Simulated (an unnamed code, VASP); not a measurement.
**Cross-check of TaW (Ta-W stack, (111) layers) between VASP and the unnamed code**

Aim: how closely do two programs agree when they are given the same cell, functional and k mesh? The cell is taken from a series of runs on this material, whose earlier steps may have relaxed, scaled, displaced or heated it; both programs get it as it stands.

Program: the unnamed code. Level of theory: plane waves, with VASP 6.6.1 beside it; PBEsol. Results are calculated unless marked as measured.

### 1. The structure

The cell holds 2 atoms: 1 Ta and 1 W. Cell: a = 2.730 Å, b = 2.730 Å, c = 28.397 Å, α = 90.0°, β = 90.0°, γ = 120.0°. It derives from TaW. Vacuum lies along c.

### 2. The unnamed code: zone-centre phonons, PBEsol

The unnamed code runs on its default PAW (the set named soft_2) files.

Second derivatives magnify differences that forces hide, and they need a tight electronic threshold.

File input.yaml:

```yaml
crystal:
  lattice:
    - [2.7297515825, 0.0, 0.0]
    - [-1.3648757912, 2.3640342164, 0.0]
    - [0.0, 0.0, 28.3972661742]
  atoms:
    - { symbol: Ta, position: [0.0, 0.0, 0.1910478763] }
    - { symbol: W, position: [0.3333333333, 0.6666666667, 0.2772588233] }
  periodic: [true, true, false]
kpoints:
  mp_grid: { grid: [6, 6, 1] }
hamiltonian:
  xc: pbesol
scf:
  occupations: { method: methfessel_paxton, width: 0.2 }
output:
  eigenvalues: true
phonons:
  method: dfpt
  qmesh: [2, 2, 1]
  temperatures: { t_max: 1000, t_step: 50 }
  qpath:
    path:
      - [0.0, 0.0, 0.0]
      - [0.5, 0.0, 0.0]
      - [0.33333333, 0.33333333, 0.0]
      - [0.0, 0.0, 0.0]
    npoints: 10
```

Started as:

```sh
$ dft run input.yaml --threads 4 --pin off --max-ram 16384MiB --backend cpu --events-out ev --progress --plain --runs-dir out
```

Numbers of over 12 decimals in the logs are rounded to 6 here.

The log of the run:

```text
Engine: dft, aarch64-unknown-linux-gnu
Pseudopotentials: kind: paw
Pseudopotential: Ta, paw, valence charge 13, recommended cutoff 420 eV (normal), Ta.paw
Pseudopotential: W, paw, valence charge 14, recommended cutoff 420 eV (normal), W.paw
Functional definition: PBEsol
  exchange = pbesol_x
  correlation = pbesol_c
Crystal: 2 atoms, lattice volume = 183.254 Å³
Basis set: ecut = 420 eV, 3593 PW (Γ), exchange–correlation on 40×40×384 points (8 copies of the dense FFT grid, shifted against one another)
Bands: 18, of which v1, the nominal top of the filled ones, is band 14 counted from 1 (13 counted from 0)
Symmetry: 6 space group operations
k-points: 7 of 36 (time reversal used)
Non-local potential: Ta, projectors of the file, l = 0: 3, l = 1: 2, l = 2: 2, l = 3: 1
Non-local potential: W, projectors of the file, l = 0: 3, l = 1: 2, l = 2: 2, l = 3: 1
PAW form: soft (Blöchl's): semilocal exchange-correlation on the pseudo side does not see the compensation charge
PAW frozen core: Ta, regenerated for the run's functional, and the local potential with it (the file was generated under x = pbe(κ = 0.804, μ = 0.219515), c = pbe(β = 0.066725))
PAW frozen core: W, regenerated for the run's functional, and the local potential with it (the file was generated under x = pbe(κ = 0.804, μ = 0.219515), c = pbe(β = 0.066725))
PAW one-centre angular grid: Ta, 590 points (default); XC on 64 Gauss nodes
PAW one-centre angular grid: W, 590 points (default); XC on 64 Gauss nodes
Initial density: superposition of atomic densities (neutral atoms: chi_scale 0, normalization atom), corrected by the library's trained network
Initial wavefunctions: pseudopotential atomic-orbital guess
Functional: x = pbesol(κ = 0.804, μ = 0.123457), c = pbesol(β = 0.046)
SCF iter   1: F=—  HF=-20060.019499 eV  |F-HF|=—  |Δ(HF+E_count)|=         —  Δρ=7.12e-3  dr2=1.25e0  ethr=1.77e-3  ⟨swp⟩=11.3  Hψ=1027  notcnv=0
preconditioner: auto → LDOS  [insulator: Δε(μ)=0.309 eV  Ē_g=4.667 eV  σ=0.200 eV  W_gap=0.85  n_scr=16 (ndim 8)  ℏωp=9.1 eV  f_vac=0.743  D(μ)=3.85/eV (n_scr^D=16)  ε∞_Penn≈4.8  β→1.0]
SCF iter   2: F=—  HF=-20059.992055 eV  |F-HF|=—  |Δ(HF+E_count)|=   2.74e-2  S|Δr|=    0.00e0  Δρ=2.90e-3  dr2=4.79e-2  ethr=1.77e-3  ⟨swp⟩=1.9  Hψ=197  notcnv=0
SCF iter   3: F=—  HF=-20059.989554 eV  |F-HF|=—  |Δ(HF+E_count)|=   2.50e-3  S|Δr|=    0.00e0  Δρ=1.12e-3  dr2=2.45e-2  ethr=1.78e-4  ⟨swp⟩=2.1  Hψ=172  notcnv=0
SCF iter   4: F=—  HF=-20059.989039 eV  |F-HF|=—  |Δ(HF+E_count)|=   5.15e-4  S|Δr|=    0.00e0  Δρ=2.46e-4  dr2=2.44e-4  ethr=9.08e-5  ⟨swp⟩=1.9  Hψ=148  notcnv=0
SCF iter   5: F=—  HF=-20059.989067 eV  |F-HF|=—  |Δ(HF+E_count)|=   2.86e-5  S|Δr|=    0.00e0  Δρ=1.03e-4  dr2=3.79e-5  ethr=9.03e-7  ⟨swp⟩=4.7  Hψ=331  notcnv=0
SCF iter   6: F=—  HF=-20059.989075 eV  |F-HF|=—  |Δ(HF+E_count)|=   7.51e-6  S|Δr|=    0.00e0  Δρ=3.95e-5  dr2=6.59e-6  ethr=1.40e-7  ⟨swp⟩=4.1  Hψ=290  notcnv=0
SCF iter   7: F=—  HF=-20059.989092 eV  |F-HF|=—  |Δ(HF+E_count)|=   1.73e-5  S|Δr|=    0.00e0  Δρ=1.54e-5  dr2=2.68e-7  ethr=2.44e-8  ⟨swp⟩=3.9  Hψ=260  notcnv=0
SCF iter   8: F=—  HF=-20059.989184 eV  |F-HF|=—  |Δ(HF+E_count)|=   9.23e-5  S|Δr|=    0.00e0  Δρ=5.25e-6  dr2=2.96e-8  ethr=9.93e-10  ⟨swp⟩=3.4  Hψ=257  notcnv=0
SCF iter   9: F=—  HF=-20059.989185 eV  |F-HF|=—  |Δ(HF+E_count)|=   2.68e-7  S|Δr|=    0.00e0  Δρ=1.26e-6  dr2=1.72e-9  ethr=1.09e-10  ⟨swp⟩=3.7  Hψ=275  notcnv=0
SCF iter  10: F=—  HF=-20059.989185 eV  |F-HF|=—  |Δ(HF+E_count)|=   2.98e-8  S|Δr|=    0.00e0  Δρ=2.97e-7  dr2=1.95e-10  ethr=6.36e-12  ⟨swp⟩=4.3  Hψ=325  notcnv=0
SCF iter  11: F=—  HF=-20059.989185 eV  |F-HF|=—  |Δ(HF+E_count)|=   4.60e-9  S|Δr|=    0.00e0  Δρ=7.34e-8  dr2=1.06e-11  ethr=1.00e-12  ⟨swp⟩=16.7  Hψ=1202  notcnv=0
SCF iter  12: F=-20059.989185 eV  HF=-20059.989185 eV  |F-HF|=2.18e-10  |Δ(HF+E_count)|=  6.29e-10  S|Δr|=    0.00e0  Δρ=2.44e-8  dr2=1.55e-12  ethr=1.00e-12  ⟨swp⟩=10.0  Hψ=768  notcnv=0
SCF 1 converged in 12 iterations: F = -20059.989185 eV  dr2 = 1.55e-12
  greatest PAW one-centre occupation: 1.000 electrons in one spin orbital (limit 2), on the Ta atom at site 0 (counted from 0), in its partial waves of l = 0
phonons: the bands overlap, so this run is a metal and interpolates without the dipole-dipole term. If the crystal is really an insulator or semiconductor, its LO-TO splitting is missing
NSCF: frozen V_eff on 7 k-points
WARN: eigensolver did not converge (k=1): 1 band(s) unlocked after 2 eigensolves, warm-restarted (20 sweeps on the last) at ethr=1.14e-12 eV (storage-precision floor; scheduled 1.00e-12 eV) (lowest unlocked band 17, counted from 0; max residual 1.55e-3 eV among the unlocked bands, 1.55e-3 eV over every band; other slots of this pass that fall short are told together in one closing line; warning suppressed until the next SCF loop or pass starts)
NSCF: frozen V_eff on 13 k-points
DFPT response loops at q = (0, 0, 0) (fractional): preconditioner auto → none (partly filled bands, converged f_vac=0.740); β = 0.50; Broyden in place of MSR1
NSCF: frozen V_eff on 26 k-points
DFPT response loops at q = (0, -0.5, 0) (fractional): mixed as the last ones told, above
SCF converged after 12 iterations
Stability not checked: this state was not tested for a lower state beside it, because cold or Methfessel-Paxton smearing, or corrected tetrahedra, fill the levels in a way that the test cannot read (fill_not_monotonic; see scf.lower_state_search)
Free energy (F): -20059.989185 eV
Harris-Foulkes:  -20059.989185 eV  (|F-HF|=2.18e-10)
Internal energy: -20059.984814 eV  (E = F + TS)
E sigma→0 (E₀):  -20059.988092 eV
Entropy (-TS):   -0.004370 eV (-2.185 meV/atom)
Fermi energy:    -5.066604 eV
--- Per-component energies (eV) ---
  E_band       = -879.150197
  E_kinetic    = 814.885710
  E_local      = -58330.211121  (includes V_loc(G=0)·N_el)
  E_nonlocal   = 24.095944
  E_hartree    = 28647.055725
  E_xc         = -479.771528
  E_vxc        = -439.322206  (∫ρ·V_xc dr)
  E_paw        = -16709.169645  (= ΣΔE_a)
  E_vpaw       = -242.710086  (= ΣTr[D̂ρ^β])
  E_aug_tail   = 0.000089  (compensation charges beyond the density's cutoff)
  E_ewald      = 25972.694574
  E_core_change = 0.435439  (= ΣΔE_core)
  E_smearing   = -0.004370  (= −TS)
  E_closure    = -0.000000  (closes the sum)
  Σ components = -20059.989185   (vs F -20059.989185, Δ=0.00e0)
--- Band table (eV; the first three rows and the last of 7) ---
  k-point 0: bands = [... 10 lower, -6.8886, -5.9977, -5.3505, -5.3505, -4.8756, -4.3977, -4.3977, -1.8069]
  k-point 1: bands = [... 10 lower, -6.7838, -6.4134, -6.2325, -5.3657, -4.9230, -4.2532, -3.3602, -2.2898]
  k-point 2: bands = [... 10 lower, -8.2285, -6.7051, -5.6820, -4.9422, -3.5054, -2.9429, -1.9522, -1.3807]
  k-point 6: bands = [... 10 lower, -7.3004, -6.1457, -6.1383, -5.3990, -5.3520, -3.3342, -1.9560, -1.3049]
--- Phonons (Γ-DFPT): 4 representative perturbations + reference (Σ response iterations 19) ---
  ASR residual: 1.976e-5 → 0.000e0 eV/Å²; symmetrization residual: 2.492e-5 eV/Å²
  ASR residual per site (eV/Å²): 1.30e-5 1.98e-5
  Γ frequencies (cm⁻¹): -32.24 -32.24 0.00 0.00 0.00 163.81
--- Phonons (arbitrary-q DFPT): 2 irreducible q on the 2×2×1 mesh ---
  q = [0.0000, 0.0000, 0.0000] (star 1, of the zone-centre solve; hermiticity 5.54e-6, symmetrization 8.91e-12): -32.24 -32.24 -0.00 -0.00 0.00 163.81
  q = [0.0000, -0.5000, 0.0000] (star 3, 6 solved perturbations on 13 of 36 k-point pairs; hermiticity 4.56e-6, symmetrization 1.12e-6): -111.66 -77.22 42.03 70.42 154.29 188.61
  sum rule: each row above includes the acoustic sum rule's correction from the zone centre's row sums; it moved no ω² by more than (0.17 cm⁻¹)²
  mesh force constants: q→R imaginary residual 3.10e-17; ASR residual 1.976e-5 → 0.000e0 eV/Å²; symmetrization residual 7.105e-15 eV/Å²
  interpolated dispersion: 31 rows × 6 modes
  density of states and harmonic sums: on the 26×26×1 q-mesh, interpolated from the force constants of a 2×2×1 supercell (no non-analytic term)
  largest difference from the sums on the solved wave vectors: F 1.47e-1 eV, S 2.10e-4 and C_V 6.35e-5 eV/K
  zero-point energy: 0.026228 eV/cell   skipped modes (ω ≤ 0): 145, of them read as no rigid motion or as one in doubt: 142 (2.018e0 modes/cell left out, lowest -111.66 cm⁻¹)   left out of the sums: 3.37e-1 of the cell's modes: C_V's classical limit lies that fraction below 3 k_B per atom; for a crystal, a wire or a layer, F and S can be off by more, and a phonons.interpolated_qmesh denser along its periods is the remedy for the sampling
```

Elapsed: 17 s, on 4 threads of Arm Neoverse V1, shared host; peak memory 0.69 GiB.

The column dr2 measures how far the density is from self-consistency, as an energy; F and HF (Harris–Foulkes) agree once it is small.

[end of part 1 of 2]

[Lines on the potential files, build, host, timing and source positions are cut from VASP's logs without a mark.]

[Logs are printed without paths, hosts, clocks, repeated set-up lines and the standing remarks that a program may print on its own settings, such as how far it seeks lower states.]

[Hosts, paths, dates, database ids (printed as entryN), source tags and the programs' standing remarks are cut or masked in the printed files.]

[VASP runs that did not converge can be left out without a line of their own.]
